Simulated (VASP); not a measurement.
Consider the following.

```
MoSi2
1.0
   -1.59665     1.59665     3.90459
    1.59665    -1.59665     3.90459
    1.59665     1.59665    -3.90459
Si Mo
2 1
Direct
  0.68054   0.66875   0.02663
  0.32086   0.35463   0.99028
  0.99860   0.97662   0.98310
```

All values below come from PBE GGA, VASP's PBE PAW potentials (set 64) (plane waves; VASP). Settings: 300 eV cut-off, 10×10×10 Γ-centred mesh, Gaussian smearing of 0.10 eV, potentials Si Mo_sv.

At this cut-off the stress carries a Pulay error, which pulls relaxed volumes low.

Question: The ions are relaxed. Which structure does the run end with?

Answer: 
```
MoSi2
1.0
   -1.59665     1.59665     3.90459
    1.59665    -1.59665     3.90459
    1.59665     1.59665    -3.90459
Si Mo
2 1
Direct
  0.66573   0.66479   0.00016
  0.33439   0.33405   0.99857
  0.99987   0.00116   0.00127
```
Space group I4/mmm (139), at a tolerance of 0.03 Å.

Question: How much energy does the relaxation gain?

Answer: The energy (σ→0) changes by -52.0 meV/atom, in 5 ionic steps.

```csv
step,E(σ→0) (eV),max force (eV/Å),pressure (GPa),volume (Å³)
1,-23.0700,1.726,7.56,39.82
2,-23.2145,0.388,4.95,39.82
3,-23.2162,0.361,4.80,39.82
4,-23.2250,0.122,4.83,39.82
5,-23.2260,0.065,4.86,39.82
```

The structure is a typed MoSi2 crystal. In the starting cell atoms are displaced from their ideal sites. This run relaxes the ions in a fixed cell. The run is one of a series of settings (EDIFFG = -0.1, IBRION = 2, NSW = 50 against the base run), some of them coarse on purpose.
